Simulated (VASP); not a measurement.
These are PBE GGA, VASP's PBE PAW potentials (set 64) (plane waves; VASP) values and carry that method's errors.

VASP ran on this input.

File KPOINTS:
```
Automatic mesh
0
Gamma
1 1 1
0 0 0
```

INCAR:
```
ALGO=Fast
EDIFF=1E-5
EDIFFG=-0.03
ENCUT=400
GGA=PE
IBRION=2
ISIF=2
ISMEAR=0
ISYM=0
LASPH=.TRUE.
LCHARG=.FALSE.
LMAXMIX=4
LREAL=Auto
LWAVE=.TRUE.
NELECT=286.0
NELM=100
NELMIN=4
NSW=60
PREC=Normal
SIGMA=0.05
SYSTEM=Ga36N35
```

POSCAR:
```
Ga36N35
1.0
  4.8683178927  -8.4321738171   0.0000000000
  4.8683178927   8.4321738171   0.0000000000
  0.0000000000   0.0000000000  10.5562839806
Ga N
36 35
Cart
  1.6227710081  -0.9369072650   2.6390709951
  1.6227710081   0.9369072650   0.0000000000
  1.6227710081  -0.9369072650   7.9172129854
  1.6227710081   0.9369072650   5.2781419903
  3.2455420163   1.8738145300   2.6390709951
  3.2455468846   3.7476374921   0.0000000000
  3.2455420163   1.8738145300   7.9172129854
  3.2455468846   3.7476374921   5.2781419903
  4.8683178927   4.6845447571   2.6390709951
  4.8683178927   6.5583592871   0.0000000000
  4.8683178927   4.6845447571   7.9172129854
  4.8683178927   6.5583592871   5.2781419903
  3.2455468846  -3.7476374921   2.6390709951
  3.2455420163  -1.8738145300   0.0000000000
  3.2455468846  -3.7476374921   7.9172129854
  3.2238098452  -1.8732580065   5.2451219340
  4.8342153259  -0.9796415219   2.6005194461
  4.8683178927   0.9369156972   0.0000000000
  4.8683178927  -0.9369156972   7.9172129854
  4.8180622471   0.9323201624   5.3147195143
  6.4910937691   1.8738145300   2.6390709951
  6.4910889008   3.7476374921   0.0000000000
  6.4910937691   1.8738145300   7.9172129854
  6.4910889008   3.7476374921   5.2781419903
  4.8683178927  -6.5583592871   2.6390709951
  4.8683178927  -4.6845447571   0.0000000000
  4.8683178927  -6.5583592871   7.9172129854
  4.8683178927  -4.6845447571   5.2781419903
  6.4910889008  -3.7476374921   2.6390709951
  6.4910937691  -1.8738145300   0.0000000000
  6.4910889008  -3.7476374921   7.9172129854
  6.4736213762  -1.8746999082   5.3184669951
  8.1138647773  -0.9369072650   2.6390709951
  8.1138647773   0.9369072650   0.0000000000
  8.1138647773  -0.9369072650   7.9172129854
  8.1138647773   0.9369072650   5.2781419903
  1.6599162736  -0.9010536619   4.5861670191
  1.6227710081   0.9369072650   1.9898595303
  1.6227710081  -0.9369072650   9.9070725158
  1.6227710081   0.9369072650   7.2680015206
  3.2235372194   1.9155031973   4.5895028048
  3.2455468846   3.7476374921   1.9898595303
  3.2455420163   1.8738145300   9.9070725158
  3.2455468846   3.7476374921   7.2680015206
  4.8683178927   4.6845447571   4.6289305255
  4.8683178927   6.5583592871   1.9898595303
  4.8683178927   4.6845447571   9.9070725158
  4.8683178927   6.5583592871   7.2680015206
  3.2847855268  -3.7118007534   4.5913607108
  3.2058944353  -1.9130747313   1.9864815195
  3.2455468846  -3.7476374921   9.9070725158
  3.2736711570  -1.8569839110   7.2745675293
  4.8535182063   0.8968797359   2.0388512443
  4.8683178927  -0.9369156972   9.9070725158
  4.8894025775   0.8929419107   7.2677481698
  6.5326692039   1.8445548868   4.6003968899
  6.4910889008   3.7476374921   1.9898595303
  6.4910937691   1.8738145300   9.9070725158
  6.4910889008   3.7476374921   7.2680015206
  4.8683178927  -6.5583592871   4.6289305255
  4.8683178927  -4.6845447571   1.9898595303
  4.8683178927  -6.5583592871   9.9070725158
  4.8683178927  -4.6845447571   7.2680015206
  6.4703693399  -3.7947396151   4.5886477458
  6.5287258665  -1.9175943764   1.9907779270
  6.4910889008  -3.7476374921   9.9070725158
  6.4449810621  -1.8709644552   7.3033228468
  8.0772793683  -0.9251443825   4.6316857156
  8.1138647773   0.9369072650   1.9898595303
  8.1138647773  -0.9369072650   9.9070725158
  8.1138647773   0.9369072650   7.2680015206
```

POTCAR, in this order: Ga N (PBE.64 set). Program: vasp_gam.

Output

**OUTCAR**
```
 ion  position               nearest neighbor table
   1  0.222  0.111  0.250-  37 1.95  50 1.97  38 1.98  46 1.98  16 3.20  17 3.21   2 3.24   4 3.24
                            14 3.24  12 3.24  10 3.24   5 3.25   9 3.25  25 3.25  33 3.25  13 3.25
   2  0.111  0.222  0.000-  39 1.98  43 1.98  62 1.98  38 1.99   1 3.24   3 3.24   5 3.24   7 3.24
                            25 3.24  27 3.24  14 3.25  26 3.25  10 3.25  34 3.25  18 3.25   6 3.25
   3  0.222  0.111  0.750-  40 1.98  48 1.98  39 1.99  52 2.00   2 3.24   4 3.24  14 3.24  12 3.24
                            10 3.24   7 3.25  11 3.25  27 3.25  35 3.25  19 3.25  15 3.25  16 3.25
   4  0.111  0.222  0.500-  37 1.96  60 1.98  40 1.99  41 2.00  20 3.20  16 3.23   1 3.24   3 3.24
                             5 3.24   7 3.24  25 3.24  27 3.24  12 3.25  28 3.25  36 3.25   8 3.25
   5  0.222  0.444  0.250-  41 1.95  53 1.97  38 1.98  42 1.98   2 3.24   4 3.24  18 3.24   8 3.24
                             6 3.24  20 3.24   1 3.25  29 3.25  25 3.25   9 3.25  21 3.25  17 3.27
   6  0.111  0.556  0.000-  47 1.98  66 1.98  43 1.98  42 1.99   9 3.24  11 3.24  29 3.24  31 3.24
                             5 3.24   7 3.24  10 3.25  18 3.25  30 3.25  22 3.25  26 3.25   2 3.25
   7  0.222  0.444  0.750-  40 1.98  44 1.98  43 1.99  55 2.02  20 3.18   4 3.24   2 3.24  18 3.24
                             6 3.24   8 3.24   3 3.25  31 3.25  27 3.25  19 3.25  11 3.25  23 3.25
   8  0.111  0.556  0.500-  41 1.96  45 1.98  44 1.99  64 1.99  20 3.22  11 3.24   9 3.24  29 3.24
                            31 3.24   7 3.24   5 3.24  12 3.25  24 3.25  28 3.25   4 3.25  32 3.25
   9  0.222  0.778  0.250-  46 1.98  42 1.98  57 1.98  45 1.99  10 3.24  12 3.24   6 3.24   8 3.24
                            22 3.24  24 3.24   1 3.25  33 3.25  29 3.25  13 3.25   5 3.25  21 3.25
  10  0.111  0.889  0.000-  47 1.98  39 1.98  70 1.98  46 1.99   9 3.24  11 3.24   1 3.24   3 3.24
                            33 3.24  35 3.24   6 3.25  22 3.25  34 3.25   2 3.25  30 3.25  14 3.25
  11  0.222  0.778  0.750-  48 1.98  44 1.98  59 1.98  47 1.99  10 3.24  12 3.24   6 3.24   8 3.24
                            22 3.24  24 3.24   3 3.25  35 3.25  31 3.25  15 3.25  23 3.25   7 3.25
  12  0.111  0.889  0.500-  45 1.98  48 1.99  68 2.02  37 2.04  16 3.22  11 3.24   9 3.24   3 3.24
                             1 3.24  33 3.24  35 3.24   8 3.25  24 3.25   4 3.25  36 3.25  32 3.26
  13  0.556  0.111  0.250-  50 1.95  49 1.95  61 1.98  57 1.98  17 3.19  16 3.21  26 3.24  28 3.24
                            22 3.24  24 3.24  14 3.24  25 3.25  21 3.25  29 3.25   9 3.25   1 3.25
  14  0.444  0.222  0.000-  39 1.98  54 1.98  51 1.98  50 1.99  17 3.18   3 3.24   1 3.24  19 3.24
                            13 3.24  15 3.24   2 3.25  22 3.25  10 3.25  18 3.25  26 3.25  30 3.25
  15  0.556  0.111  0.750-  63 1.98  59 1.98  51 1.99  52 2.00  26 3.24  28 3.24  22 3.24  24 3.24
                            14 3.24  27 3.25  19 3.25  23 3.25  31 3.25  11 3.25   3 3.25  16 3.26
  16  0.442  0.220  0.497-  49 1.95  37 1.96  52 2.03   1 3.20  13 3.21  17 3.22  12 3.22  20 3.23
                             4 3.23  24 3.24  32 3.25   3 3.25  28 3.26  15 3.26  19 3.27
  17  0.555  0.438  0.246-  53 1.96  50 1.97  65 2.03  14 3.18  13 3.19  30 3.21   1 3.21  16 3.22
                            29 3.23  18 3.23   5 3.27  33 3.28  32 3.30  21 3.30  20 3.32
  18  0.444  0.556  0.000-  43 1.98  58 1.98  54 1.98  53 2.04  17 3.23   7 3.24   5 3.24  21 3.24
                            23 3.24  19 3.24  22 3.25   6 3.25   2 3.25  34 3.25  30 3.25  14 3.25
  19  0.556  0.444  0.750-  67 1.93  55 1.94  52 1.95  54 1.99  32 3.20  20 3.20  30 3.24  14 3.24
                            18 3.24  31 3.25  15 3.25   3 3.25  35 3.25   7 3.25  23 3.25  16 3.27
  20  0.440  0.550  0.503-  55 1.95  41 2.01  56 2.07   7 3.18   4 3.20  19 3.20   8 3.22  16 3.23
...
```

File OSZICAR:
```
...
RMM:   6    -0.408196621892E+03   -0.98066E-06   -0.10484E-04   355   0.194E-02    0.927E-03
RMM:   7    -0.408196621575E+03    0.31720E-06   -0.16446E-05   217   0.914E-03
  24 F= -.40819662E+03 E0= -.40819662E+03  d E =-.227445E-01
       N       E                     dE             d eps       ncg     rms          rms(c)
DAV:   1    -0.408201829603E+03   -0.52077E-02   -0.16728E+00   368   0.333E+00    0.228E-01
RMM:   2    -0.408204068029E+03   -0.22384E-02   -0.28289E-02   360   0.369E-01    0.959E-02
RMM:   3    -0.408204369123E+03   -0.30109E-03   -0.48679E-03   397   0.141E-01    0.727E-02
RMM:   4    -0.408204259341E+03    0.10978E-03   -0.67036E-04   364   0.582E-02    0.254E-02
RMM:   5    -0.408204263928E+03   -0.45870E-05   -0.18833E-04   387   0.286E-02    0.117E-02
RMM:   6    -0.408204264389E+03   -0.46161E-06   -0.48121E-05   281   0.138E-02
  25 F= -.40820426E+03 E0= -.40820426E+03  d E =-.764281E-02
       N       E                     dE             d eps       ncg     rms          rms(c)
DAV:   1    -0.408204593604E+03   -0.32968E-03   -0.58046E-01   400   0.196E+00    0.135E-01
RMM:   2    -0.408205373898E+03   -0.78029E-03   -0.97652E-03   360   0.217E-01    0.565E-02
RMM:   3    -0.408205482929E+03   -0.10903E-03   -0.17038E-03   398   0.833E-02    0.426E-02
RMM:   4    -0.408205446875E+03    0.36054E-04   -0.23106E-04   364   0.342E-02    0.148E-02
RMM:   5    -0.408205448643E+03   -0.17680E-05   -0.63582E-05   322   0.167E-02
  26 F= -.40820545E+03 E0= -.40820545E+03  d E =-.882707E-02
       N       E                     dE             d eps       ncg     rms          rms(c)
DAV:   1    -0.408207870658E+03   -0.24238E-02   -0.13024E+00   368   0.294E+00    0.194E-01
RMM:   2    -0.408209635827E+03   -0.17652E-02   -0.21706E-02   360   0.328E-01    0.837E-02
RMM:   3    -0.408209925387E+03   -0.28956E-03   -0.40401E-03   406   0.126E-01    0.642E-02
RMM:   4    -0.408209842243E+03    0.83145E-04   -0.45103E-04   363   0.494E-02    0.224E-02
RMM:   5    -0.408209841432E+03    0.81005E-06   -0.12818E-04   375   0.248E-02    0.902E-03
RMM:   6    -0.408209842081E+03   -0.64850E-06   -0.29632E-05   243   0.111E-02
  27 F= -.40820984E+03 E0= -.40820984E+03  d E =-.439344E-02
       N       E                     dE             d eps       ncg     rms          rms(c)
DAV:   1    -0.408209977772E+03   -0.13634E-03   -0.16205E-01   384   0.104E+00    0.687E-02
RMM:   2    -0.408210200298E+03   -0.22253E-03   -0.27056E-03   360   0.116E-01    0.296E-02
RMM:   3    -0.408210238504E+03   -0.38206E-04   -0.51478E-04   406   0.447E-02    0.226E-02
RMM:   4    -0.408210228770E+03    0.97343E-05   -0.56476E-05   330   0.175E-02
  28 F= -.40821023E+03 E0= -.40821023E+03  d E =-.478013E-02
       N       E                     dE             d eps       ncg     rms          rms(c)
DAV:   1    -0.408211667707E+03   -0.14292E-02   -0.70829E-01   368   0.216E+00    0.158E-01
RMM:   2    -0.408212766889E+03   -0.10992E-02   -0.12997E-02   360   0.247E-01    0.644E-02
RMM:   3    -0.408212914290E+03   -0.14740E-03   -0.22204E-03   399   0.929E-02    0.472E-02
RMM:   4    -0.408212870465E+03    0.43824E-04   -0.29580E-04   365   0.386E-02    0.152E-02
RMM:   5    -0.408212872477E+03   -0.20116E-05   -0.70570E-05   331   0.178E-02
  29 F= -.40821287E+03 E0= -.40821287E+03  d E =-.264371E-02
       N       E                     dE             d eps       ncg     rms          rms(c)
DAV:   1    -0.408212917300E+03   -0.46834E-04   -0.59105E-02   400   0.624E-01    0.467E-02
RMM:   2    -0.408213016463E+03   -0.99164E-04   -0.11511E-03   360   0.739E-02    0.199E-02
RMM:   3    -0.408213029423E+03   -0.12960E-04   -0.19791E-04   372   0.280E-02    0.147E-02
RMM:   4    -0.408213025513E+03    0.39093E-05   -0.29015E-05   238   0.121E-02
  30 F= -.40821303E+03 E0= -.40821303E+03  d E =-.279674E-02
       N       E                     dE             d eps       ncg     rms          rms(c)
DAV:   1    -0.408213790321E+03   -0.76090E-03   -0.31714E-01   368   0.146E+00    0.100E-01
RMM:   2    -0.408214220380E+03   -0.43006E-03   -0.54691E-03   361   0.166E-01    0.442E-02
RMM:   3    -0.408214286782E+03   -0.66401E-04   -0.10117E-03   406   0.634E-02    0.342E-02
RMM:   4    -0.408214263083E+03    0.23699E-04   -0.12943E-04   362   0.263E-02    0.114E-02
RMM:   5    -0.408214262646E+03    0.43638E-06   -0.31981E-05   239   0.128E-02
  31 F= -.40821426E+03 E0= -.40821426E+03  d E =-.123713E-02
       N       E                     dE             d eps       ncg     rms          rms(c)
DAV:   1    -0.408214277214E+03   -0.14131E-04   -0.39085E-02   384   0.512E-01    0.362E-02
RMM:   2    -0.408214336035E+03   -0.58821E-04   -0.72143E-04   361   0.605E-02    0.163E-02
RMM:   3    -0.408214344825E+03   -0.87900E-05   -0.13169E-04   340   0.231E-02    0.128E-02
RMM:   4    -0.408214341688E+03    0.31371E-05   -0.18960E-05   217   0.100E-02
  32 F= -.40821434E+03 E0= -.40821434E+03  d E =-.131617E-02
       N       E                     dE             d eps       ncg     rms          rms(c)
DAV:   1    -0.408214483430E+03   -0.13860E-03   -0.37368E-01   360   0.158E+00    0.106E-01
RMM:   2    -0.408215010813E+03   -0.52738E-03   -0.63967E-03   360   0.177E-01    0.447E-02
RMM:   3    -0.408215091054E+03   -0.80241E-04   -0.11546E-03   405   0.677E-02    0.342E-02
RMM:   4    -0.408215066244E+03    0.24810E-04   -0.13984E-04   365   0.274E-02    0.110E-02
RMM:   5    -0.408215066364E+03   -0.11914E-06   -0.32933E-05   242   0.130E-02
  33 F= -.40821507E+03 E0= -.40821507E+03  d E =-.724675E-03
       N       E                     dE             d eps       ncg     rms          rms(c)
DAV:   1    -0.408215066853E+03   -0.60864E-06   -0.82361E-05   384   0.239E-02    0.251E-03
RMM:   2    -0.408215066976E+03   -0.12277E-06   -0.21760E-06   214   0.379E-03    0.149E-03
RMM:   3    -0.408215066949E+03    0.26779E-07   -0.16011E-07    87   0.146E-03    0.743E-04
RMM:   4    -0.408215066963E+03   -0.13961E-07   -0.21287E-07    76   0.151E-03
  34 F= -.40821507E+03 E0= -.40821507E+03  d E =-.725275E-03
       N       E                     dE             d eps       ncg     rms          rms(c)
DAV:   1    -0.408215149791E+03   -0.82841E-04   -0.17022E-01   368   0.106E+00    0.778E-02
RMM:   2    -0.408215407408E+03   -0.25762E-03   -0.31810E-03   360   0.125E-01    0.345E-02
RMM:   3    -0.408215443118E+03   -0.35710E-04   -0.56515E-04   401   0.471E-02    0.256E-02
RMM:   4    -0.408215429942E+03    0.13176E-04   -0.84840E-05   361   0.206E-02    0.810E-03
RMM:   5    -0.408215429867E+03    0.74908E-07   -0.15880E-05   218   0.926E-03
  35 F= -.40821543E+03 E0= -.40821543E+03  d E =-.362904E-03
       N       E                     dE             d eps       ncg     rms          rms(c)
DAV:   1    -0.408215444763E+03   -0.14821E-04   -0.80750E-03   384   0.231E-01    0.165E-02
RMM:   2    -0.408215454904E+03   -0.10141E-04   -0.13699E-04   360   0.258E-02    0.694E-03
RMM:   3    -0.408215455919E+03   -0.10151E-05   -0.20968E-05   231   0.966E-03    0.467E-03
RMM:   4    -0.408215455516E+03    0.40323E-06   -0.35694E-06   205   0.408E-03
  36 F= -.40821546E+03 E0= -.40821546E+03  d E =-.388553E-03
       N       E                     dE             d eps       ncg     rms          rms(c)
DAV:   1    -0.408215501268E+03   -0.45349E-04   -0.80318E-02   368   0.731E-01    0.535E-02
RMM:   2    -0.408215614286E+03   -0.11302E-03   -0.14448E-03   361   0.847E-02    0.231E-02
RMM:   3    -0.408215626932E+03   -0.12646E-04   -0.23438E-04   389   0.316E-02    0.165E-02
RMM:   4    -0.408215621772E+03    0.51596E-05   -0.37340E-05   262   0.135E-02
  37 F= -.40821562E+03 E0= -.40821562E+03  d E =-.166256E-03
```

### OUTCAR
```
------------------------ aborting loop because EDIFF is reached ----------------------------------------
  FORCE on cell =-STRESS in cart. coord.  units (eV):
  Direction    XX          YY          ZZ          XY          YZ          ZX
  --------------------------------------------------------------------------------------
  Total       24.2299797     20.4866391     24.0224902      3.6672639      3.2320621      5.5920974
  in kB       44.7923752     37.8723069     44.4088031      6.7794304      5.9749013     10.3377439
  external PRESSURE =      42.3578284 kB  Pullay stress =       0.0000000 kB
  volume of cell :      866.68
      direct lattice vectors                 reciprocal lattice vectors
     4.868317893 -8.432173817  0.000000000     0.102704879 -0.059296690  0.000000000
     4.868317893  8.432173817  0.000000000     0.102704879  0.059296690  0.000000000
     0.000000000  0.000000000 10.556283981     0.000000000  0.000000000  0.094730305
  FREE ENERGIE OF THE ION-ELECTRON SYSTEM (eV)
  ---------------------------------------------------
  free  energy   TOTEN  =      -408.2156217720 eV

  energy  without entropy=     -408.2156217720  energy(sigma->0) =     -408.21562177

 reached required accuracy - stopping structural energy minimisation
```
(Selected blocks of OUTCAR.)

CONTCAR:
```
Ga36N35
   1.00000000000000
     4.8683178927000004   -8.4321738171000007    0.0000000000000000
     4.8683178927000004    8.4321738171000007    0.0000000000000000
     0.0000000000000000    0.0000000000000000   10.5562839805999999
  Ga              N
    36    35
Direct
     0.2178040127174210    0.1038171918625041    0.2470649240041692
     0.1117909269702892    0.2212952359731256    0.9993769551494376
     0.2267457232452365    0.1158545276416285    0.7425584354953932
     0.1159997127802015    0.2274207174452120    0.4998008226980891
     0.2259896156930132    0.4429220067964306    0.2536328649895269
     0.1103840980472214    0.5536924199621350    0.0037271732757650
     0.2221033039353906    0.4465846751849656    0.7524555120447951
     0.1113248241046150    0.5559926161826915    0.5010084326779606
     0.2206378365478100    0.7742767904441981    0.2494990327919538
     0.1104372506698957    0.8879294533356425    0.9987306975074192
     0.2225853480758287    0.7791957119686977    0.7500544997591970
     0.1117407799296368    0.8889296677113765    0.4996025550672020
     0.5533197642968067    0.1037353762032855    0.2468806169371858
     0.4414424872338081    0.2157134700040070    0.9934916325414307
     0.5557704093220380    0.1157840954224950    0.7426060639662628
     0.4529756423810086    0.2386104088002243    0.4750921730930385
     0.5415614964653389    0.4154262967369011    0.2613213927363380
     0.4451494318179171    0.5519022518898424    0.0027862113311395
     0.5569659457664238    0.4474121730595245    0.7493125158683008
     0.4718558207598167    0.5642006026477790    0.5097449701497342
     0.5546048570879799    0.7711441833379101    0.2497895124914908
     0.4442284852530986    0.8878575195264636    0.9986782426145826
     0.5571291382414990    0.7820534774775229    0.7530684617473987
     0.4437033646298675    0.8889719483410097    0.4997232261274375
     0.8893098388220799    0.1111110961984164    0.2497946760243906
     0.7768536971291591    0.2214398363485906    0.9994405177888868
     0.8899643386745969    0.1132227223755027    0.7498894908243856
     0.7783252083272809    0.2273219069297766    0.4996440983681400
     0.8845822149092880    0.4428359528039242    0.2536793723792565
     0.7737160727998125    0.5518570413333348    0.0027782280825547
     0.8909161517115610    0.4464911954829573    0.7523684823229331
     0.7584357912506123    0.5640311725429028    0.5095749670328757
     0.8837156044218382    0.7710581806503466    0.2498198235276138
     0.7780227663887672    0.8892370561691358    0.0020121421750320
     0.8910968158664299    0.7819415702552962    0.7529874933423240
     0.7812906061835373    0.8961615738946062    0.4991534182348522
     0.2197108828901467    0.1098502172855377    0.4363602096671226
     0.1114033790838184    0.2205566825197985    0.1880260420584955
     0.2199238102472725    0.1089446342369717    0.9314212987852898
     0.1119260534396386    0.2252850353957759    0.6877384887611246
     0.2359994193787242    0.4515086631767854    0.4429130798176444
     0.1089360790915231    0.5503477684047983    0.1925017011474272
     0.2220442929598795    0.4441079673752881    0.9410702942297241
     0.1117334925211436    0.5570155217098591    0.6890665719004933
     0.2219170616086482    0.7773278959230765    0.4378280353890743
     0.1052143536808407    0.8808892613145229    0.1869025153700344
     0.2211590696835482    0.7756621449810651    0.9385275780912401
     0.1126240729644922    0.8911442653118663    0.6875651575471372
     0.5570831400590036    0.1096844146709453    0.4362628395673301
     0.4335795851376089    0.1998040430233607    0.1759732019914292
     0.5562423843126268    0.1089265382560689    0.9315093137109316
     0.4484055934332091    0.2300485477424069    0.6737636518222281
     0.4467294613976835    0.5476410305259327    0.1914661685321658
     0.5535035681467594    0.4400136785798651    0.9375721330365840
     0.4435415757659348    0.5601887905909512    0.6974698569382408
     0.5589974739090813    0.7836231750512219    0.4371710063316306
     0.4426591513454576    0.8807128687035211    0.1868503864503666
     0.5558596347223910    0.7761720425025253    0.9410165664753229
     0.4446317987156466    0.8911105931453820    0.6876597985083099
     0.8932214715207724    0.1194227161601705    0.4381337829220886
     0.7766089308075635    0.2204794583213238    0.1880571152546890
     0.8891345892258550    0.1110404773753282    0.9384553455394870
     0.7800020926466099    0.2251473408166596    0.6876214870917128
     0.8822502244400329    0.4514863908389387    0.4429058802817169
     0.7685996584504490    0.5476391000546976    0.1914310801606335
     0.8890448059776529    0.4441052953466886    0.9410016078977231
     0.7830996924663495    0.5601218284044059    0.6973643770482426
     0.8910767676811825    0.7835532601399194    0.4371984801698447
     0.7775757999226942    0.8879174857508284    0.1896620730553138
     0.8871417281414463    0.7762455188879145    0.9409960079727764
     0.7789255217671864    0.8915982245352421    0.6881412313078681
```

At this cut-off the stress carries a Pulay error, which pulls relaxed volumes low. The cell is charged, with a uniform compensating background. The supercell is sampled at Γ alone, which is coarse: total energies, pressure and levels can be off, energies of defects by several tenths of an eV.

The cell is a supercell with a defect, built from GaN (wurtzite): vac_N, charge -3. The run is not spin-polarised, so no state with unpaired spins was tried.
